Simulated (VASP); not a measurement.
Calculation: vdW-DF2, VASP's PBE PAW potentials (set 64) (plane waves; VASP).

Input for VASP

**INCAR**
```
SYSTEM = NiSi2
PREC = Accurate; ENCUT = 520; LREAL = .False.
LASPH = .True.; ICHARG = 11
EDIFF = 1E-7; NELM = 100; ALGO = Normal
LMAXMIX = 4
ISMEAR = 0; SIGMA = 0.05
GGA = ML; LUSE_VDW = .True.; AGGAC = 0.0
ZAB_VDW = -1.8867
LWAVE = .False.; LCHARG = .False.; LORBIT = 11
```

File POSCAR:
```
NiSi2
1
    0.0000000000     2.7928685330     2.7928685330
    2.7928685330     0.0000000000     2.7928685330
    2.7928685330     2.7928685330     0.0000000000
Si Ni
2 1
Direct
  0.2500000000   0.2500000000   0.2500000000
  0.7500000000   0.7500000000   0.7500000000
  0.0000000000   0.0000000000   0.0000000000
```

File KPOINTS:
```
k-points along high-symmetry lines
15
Line-mode
Reciprocal
  0.000000   0.000000   0.000000 ! GAMMA
  0.500000   0.000000   0.500000 ! X

  0.500000   0.000000   0.500000 ! X
  0.625000   0.250000   0.625000 ! U

  0.375000   0.375000   0.750000 ! K
  0.000000   0.000000   0.000000 ! GAMMA

  0.000000   0.000000   0.000000 ! GAMMA
  0.500000   0.500000   0.500000 ! L

  0.500000   0.500000   0.500000 ! L
  0.500000   0.250000   0.750000 ! W

  0.500000   0.250000   0.750000 ! W
  0.500000   0.000000   0.500000 ! X
```

POTCAR, in this order: Si Ni (PBE.64 set). Program: vasp_std. Read from the step before: CHGCAR.

The run wrote:

### OSZICAR
```
       N       E                     dE             d eps       ncg     rms          rms(c)
DAV:   1     0.774415648398E+02    0.77442E+02   -0.80350E+03  2364   0.139E+03
DAV:   2    -0.539303690032E+01   -0.82835E+02   -0.78093E+02  2435   0.250E+02
DAV:   3    -0.906942360168E+01   -0.36764E+01   -0.35600E+01  3046   0.583E+01
DAV:   4    -0.913845870766E+01   -0.69035E-01   -0.68463E-01  2803   0.717E+00
DAV:   5    -0.914037370292E+01   -0.19150E-02   -0.19147E-02  3083   0.124E+00
DAV:   6    -0.914046361458E+01   -0.89912E-04   -0.89910E-04  3368   0.236E-01
DAV:   7    -0.914046480883E+01   -0.11942E-05   -0.11946E-05  3150   0.218E-02
DAV:   8    -0.914046484704E+01   -0.38207E-07   -0.38056E-07  2304   0.290E-03
   1 F= -.91404648E+01 E0= -.91397417E+01  d E =-.144621E-02
```

File OUTCAR:
```
 val. band max:        9.1910419733   @ k =   0.2500   0.2500   0.2500

 cond. band min:       9.2361290870   @ k =   0.1875   0.1875   0.3750



 k-point     1 :       0.0000    0.0000    0.0000
  band No.  band energies     occupation
      1      -3.7660      2.00000
      2       4.5574      2.00000
      3       4.5574      2.00000
      4       4.5574      2.00000
      5       6.1280      2.00000
      6       6.1280      2.00000
      7       7.8034      2.00000
      8      10.6975      0.00000
      9      10.6975      0.00000
     10      10.6975      0.00000
     11      11.7265      0.00000
     12      11.7265      0.00000
     13      11.7266      0.00000

 k-point     2 :       0.0357    0.0000    0.0357
  band No.  band energies     occupation
      1      -3.7427      2.00000
      2       4.5016      2.00000
      3       4.5594      2.00000
      4       4.5594      2.00000
      5       6.1158      2.00000
      6       6.1319      2.00000
      7       7.8385      2.00000
      8      10.4305      0.00000
      9      10.4305      0.00000
     10      10.7565      0.00000
     11      11.5884      0.00000
     12      12.0124      0.00000
     13      12.0124      0.00000

 k-point     3 :       0.0714    0.0000    0.0714
  band No.  band energies     occupation
      1      -3.6731      2.00000
      2       4.3475      2.00000
      3       4.5658      2.00000
      4       4.5658      2.00000
      5       6.0785      2.00000
      6       6.1434      2.00000
      7       7.9295      2.00000
      8       9.9501      0.00000
      9       9.9501      0.00000
     10      10.9345      0.00000
     11      11.1811      0.00000
     12      12.5379      0.00000
     13      12.5379      0.00000

 k-point     4 :       0.1071    0.0000    0.1071
  band No.  band energies     occupation
      1      -3.5573      2.00000
      2       4.1253      2.00000
      3       4.5771      2.00000
      4       4.5771      2.00000
...
```

The density is held fixed in this step, so its total energy and stress have no physical meaning. The result is a metal: the number of filled bands changes along the path (7 at Γ, though 18 electrons would fill 9). The "val. band max" and "cond. band min" are only the levels next to the Fermi level on this path, not the edges of a gap.

The compound is NiSi2 in the fluorite structure. It was relaxed first, which changed the volume by +10 %. The run is not spin-polarised, so no magnetic state was tried.
